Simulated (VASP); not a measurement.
Data:

Space group Fm-3m (No. 225); a = 5.4393 Å, b = 5.4393 Å, c = 5.4393 Å, α = 90.00°, β = 90.00°, γ = 90.00°

| atom | site | symmetry | x | y | z |
|---|---|---|---|---|---|
| Ag | 4a | m-3m | 0.0000 | 0.0000 | 0.0000 |
| Cl | 4b | m-3m | 0.5000 | 0.5000 | 0.5000 |
(The calculation used a cell of 2 atoms; values per cell refer to that cell.)

Method: PBEsol GGA, VASP's PBE PAW potentials (set 64) (plane waves; VASP). Run with 480 eV cut-off, 8×8×8 Γ-centred mesh, Gaussian smearing of 0.050 eV, potentials Ag Cl.

Each relaxation starts from this cell; other phases were not tried.

Task: The cell is relaxed at 1 GPa. What happens?

Result: The volume per atom goes from 20.12 to 19.82 Å³ (-1.5 %), and the cell becomes a = b = c = 5.4123 Å, α = β = γ = 90.00°, space group Fm-3m. The gap on the mesh goes from 0.72 to 0.72 eV.

Task: The cell is relaxed at 30 GPa. What happens?

Result: The volume per atom goes from 20.12 to 15.50 Å³ (-22.9 %), and the cell becomes a = b = c = 4.9867 Å, α = β = γ = 90.00°, space group Fm-3m. The gap on the mesh goes from 0.72 to 0.93 eV.

Failed runs are left out, and for metals the shear rows, which the mesh's noise covers.

The compound is AgCl in the rock salt structure.
